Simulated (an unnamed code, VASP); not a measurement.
**Ga2SO6 in VASP and in the unnamed code**

The input INCAR:

```
SYSTEM = Ga2SO6
ALGO = Normal ; EDIFF = 1E-7
EDIFFG = -0.04 ; ENCUT = 600
GGA = PE ; IBRION = 2
ISIF = 3 ; ISMEAR = 0
LASPH = .True. ; LCHARG = .False.
LREAL = .False. ; LWAVE = .False.
NELM = 60 ; NSW = 90
PREC = Accurate ; SIGMA = 0.1
```

The input KPOINTS:

```
k-points
0
Gamma
  4 4 4
  0 0 0
```

The input POSCAR:

```
Ga2SO6
1.0
    0.0000000000      3.7226485700      3.7226485700
    3.7226485700      0.0000000000      3.7226485700
    3.7226485700      3.7226485700      0.0000000000
Ga S O
2 1 6
Direct
    0.2500000000      0.2500000000      0.2500000000
    0.7500000000      0.7500000000      0.7500000000
    0.0000000000      0.0000000000      0.0000000000
    0.7616770900      0.2383229100      0.7616770900
    0.2383229100      0.2383229100      0.7616770900
    0.7616770900      0.7616770900      0.2383229100
    0.2383229100      0.7616770900      0.2383229100
    0.2383229100      0.7616770900      0.7616770900
    0.7616770900      0.2383229100      0.2383229100
```

Input for the unnamed code:

```yaml
crystal:
  lattice:
    - [0.0, 3.72264857, 3.72264857]
    - [3.72264857, 0.0, 3.72264857]
    - [3.72264857, 3.72264857, 0.0]
  atoms:
    - { symbol: Ga, position: [0.25, 0.25, 0.25] }
    - { symbol: Ga, position: [0.75, 0.75, 0.75] }
    - { symbol: S, position: [0.0, 0.0, 0.0] }
    - { symbol: O, position: [0.76167709, 0.23832291, 0.76167709] }
    - { symbol: O, position: [0.23832291, 0.23832291, 0.76167709] }
    - { symbol: O, position: [0.76167709, 0.76167709, 0.23832291] }
    - { symbol: O, position: [0.23832291, 0.76167709, 0.23832291] }
    - { symbol: O, position: [0.23832291, 0.76167709, 0.76167709] }
    - { symbol: O, position: [0.76167709, 0.23832291, 0.23832291] }
basis:
  ecutwfc: 420
kpoints:
  mp_grid: { grid: [4, 4, 4] }
hamiltonian:
  xc: pbe
scf:
  occupations: { method: gaussian, width: 0.1 }
  lower_state_search: "off"
output:
  forces: true
  stress: true
  eigenvalues: true
relax:
  adjacent_minimum: "off"
  f_tol: 0.04
  max_steps: 70
  cell: { stress_tol: 0.4 }
```

Change from the starting cell: species swapped into the K2PtCl6 type (Fm-3m, No. 225).

Alike in both runs: task relaxation of cell and atoms; functional PBE; k mesh 4 × 4 × 4; occupations gaussian, width 0.1 eV; no spin polarisation.

|  | VASP | unnamed code |
| --- | --- | --- |
| version | VASP 6.6.1 | unnamed code |
| potentials or method | VASP PAW PBE potentials, release 64 (Ga_d, S, O) | scalar-relativistic, plane waves, PAW |
| plane-wave cutoff (eV) | 600 | 420 |
| valence electrons in the cell | 68 | 68 |

|  | VASP | unnamed code | unnamed code less VASP |
| --- | --- | --- | --- |
| gap on the k mesh at the Fermi level, each at its own relaxed structure (eV) | none | none | - |
| relaxed volume (Å³/atom) | 9.47 | 9.48 | +0.015 |
| relaxed cell length with the largest relative difference (Å) | 4.940 | 4.942 | +0.0026 |
| energy change over the relaxation (meV/atom) | -182 | -178 | +4.5 |

A gap of «none» marks a metal or a gap that the smearing closes.

Caveats: the k mesh is coarse (spacing up to 0.37 Å⁻¹), so the values aren't converged; the volume moved by over 15 %.

Run times:

- unnamed code: 18 s of wall time on 1 thread of an Arm Neoverse V2, started by `dft run input.yaml --threads 1 --pin off --max-ram 2048MiB --backend cpu --events-out ev --progress --plain --runs-dir out`.

Each time is that of a single run on a host shared with other jobs, which can slow it. The unnamed code's time covers its whole relaxation, of 8 steps. The unnamed code was a development build. These times show the scale of the cost.
